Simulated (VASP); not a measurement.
Level of theory: PBEsol GGA, VASP's PBE PAW potentials (set 64) (plane waves; VASP).

VASP input:

File POSCAR:
```
ScBRh3
8.193340
  0.5000000000   0.0000000000   0.0000000000
  0.0000000000   0.5000000000   0.0000000000
  0.0000000000   0.0000000000   0.5000000000
Sc B Rh
1 1 3
Cartesian
  0.0000000000   0.0000000000   0.0000000000
  0.2500000000   0.2500000000   0.2500000000
  0.0000000000   0.2500000000   0.2500000000
  0.2500000000   0.0000000000   0.2500000000
  0.2500000000   0.2500000000   0.0000000000
```

KPOINTS:
```
Automatic
0
gamma
  3 3 3
```

**INCAR**
```
! general
SYSTEM  = ScBRh3
PREC    = Accurate
ENCUT   = 400
LREAL   = .False.   ! projection in real space or not
LASPH   = .True.

! electronic loop
EDIFF   = 1E-6   ! SCF stop (eV)
NELM    = 100   ! most electronic steps
ALGO    = Normal   ! blocked Davidson
LMAXMIX = 4   ! l cut-off of mixed one-centre charges

! smearing
ISMEAR  = 0   ! Gaussian
SIGMA   = 0.1   ! width (eV)

! functional
GGA     = PS

! ions
ISIF    = 2   ! forces and stress, cell fixed

! output
LWAVE   = .False.
LCHARG  = .False.
```

POTCAR, in this order: Sc_sv B Rh_pv (PBE.64 set). Program: vasp_std.

The run wrote:

File OSZICAR:
```
       N       E                     dE             d eps       ncg     rms          rms(c)
DAV:   1     0.702680460822E+03    0.70268E+03   -0.28725E+04   288   0.157E+03
DAV:   2     0.748463206775E+01   -0.69520E+03   -0.68522E+03   280   0.579E+02
DAV:   3    -0.443182918264E+02   -0.51803E+02   -0.49565E+02   423   0.138E+02
DAV:   4    -0.465125696320E+02   -0.21943E+01   -0.21736E+01   400   0.308E+01
DAV:   5    -0.465468562371E+02   -0.34287E-01   -0.34179E-01   373   0.310E+00    0.241E+01
DAV:   6    -0.422026060446E+02    0.43443E+01   -0.16565E+01   373   0.289E+01    0.479E+00
DAV:   7    -0.420415659070E+02    0.16104E+00   -0.22430E+00   397   0.106E+01    0.356E+00
DAV:   8    -0.419610669363E+02    0.80499E-01   -0.33081E-01   416   0.405E+00    0.189E+00
DAV:   9    -0.419403241128E+02    0.20743E-01   -0.75158E-02   376   0.163E+00    0.351E-01
DAV:  10    -0.419388328449E+02    0.14913E-02   -0.14579E-02   349   0.801E-01    0.204E-01
DAV:  11    -0.419386116063E+02    0.22124E-03   -0.85024E-04   391   0.227E-01    0.265E-02
DAV:  12    -0.419386146724E+02   -0.30661E-05   -0.12963E-04   384   0.664E-02    0.136E-02
DAV:  13    -0.419386125095E+02    0.21629E-05   -0.12249E-05   319   0.198E-02    0.389E-03
DAV:  14    -0.419386122878E+02    0.22177E-06   -0.48615E-07   167   0.772E-03
   1 F= -.41938612E+02 E0= -.41930417E+02  d E =-.163914E-01
```

**OUTCAR**
```
------------------------ aborting loop because EDIFF is reached ----------------------------------------
  FORCE on cell =-STRESS in cart. coord.  units (eV):
  Direction    XX          YY          ZZ          XY          YZ          ZX
  --------------------------------------------------------------------------------------
  Total       -2.0976747     -2.0976747     -2.0976747      0.0000000      0.0000000     -0.0000000
  in kB      -48.8827658    -48.8827658    -48.8827658      0.0000000      0.0000000     -0.0000000
  external PRESSURE =     -48.8827658 kB  Pullay stress =       0.0000000 kB
  volume of cell :       68.75
      direct lattice vectors                 reciprocal lattice vectors
     4.096670000  0.000000000  0.000000000     0.244100696  0.000000000  0.000000000
     0.000000000  4.096670000  0.000000000     0.000000000  0.244100696  0.000000000
     0.000000000  0.000000000  4.096670000     0.000000000  0.000000000  0.244100696
  FREE ENERGIE OF THE ION-ELECTRON SYSTEM (eV)
  ---------------------------------------------------
  free  energy   TOTEN  =       -41.9386122878 eV

  energy  without entropy=      -41.9222208804  energy(sigma->0) =      -41.93041658
```
(Selected blocks of OUTCAR.)

OUTCAR:
```
 val. band max:        8.3349598169   @ k =   0.3333   0.0000   0.0000

 cond. band min:       8.9225939179   @ k =   0.3333   0.3333   0.3333


 Fermi energy:         8.8842574484

 k-point     1 :       0.0000    0.0000    0.0000
  band No.  band energies     occupation
      1     -40.3644      2.00000
      2     -37.8720      2.00000
      3     -37.8720      2.00000
      4     -37.8720      2.00000
      5     -37.2962      2.00000
      6     -37.2962      2.00000
      7     -37.2962      2.00000
      8     -37.2865      2.00000
      9     -37.2865      2.00000
     10     -37.2865      2.00000
     11     -19.0636      2.00000
     12     -19.0636      2.00000
     13     -19.0636      2.00000
     14      -1.7184      2.00000
     15       3.0776      2.00000
     16       4.1597      2.00000
     17       4.1597      2.00000
     18       4.1597      2.00000
     19       4.4930      2.00000
     20       4.4930      2.00000
     21       6.9282      2.00000
     22       6.9282      2.00000
     23       6.9282      2.00000
     24       7.3778      2.00000
     25       7.3778      2.00000
     26       7.9549      2.00000
     27       7.9549      2.00000
     28       7.9549      2.00000
     29       9.0347      0.03340
     30       9.0347      0.03340
     31       9.0347      0.03340
     32       9.0775      0.00628
     33      11.6477      0.00000
     34      11.6477      0.00000
     35      12.6194      0.00000

 k-point     2 :       0.3333    0.0000    0.0000
  band No.  band energies     occupation
      1     -40.3666      2.00000
      2     -37.8622      2.00000
      3     -37.8622      2.00000
      4     -37.8512      2.00000
      5     -37.3147      2.00000
      6     -37.3023      2.00000
      7     -37.3023      2.00000
      8     -37.2907      2.00000
      9     -37.2907      2.00000
     10     -37.2880      2.00000
     11     -19.0877      2.00000
     12     -19.0669      2.00000
     13     -19.0669      2.00000
...
```

At this cut-off the stress carries a Pulay error, which pulls relaxed volumes low.

The structure comes from a computed database's ScBRh3 entry; how it stands against other phases isn't given here. The cell was not relaxed at this level. The k-mesh is coarse (spacing up to 0.51 per Å, 2π included), so the numbers may not be converged in it. The run is one of a series of settings (KPOINTS 3×3×3 Γ-centred mesh against the base run), some of them coarse on purpose. The electron count is odd and the run is not spin-polarised, which forces a metal.
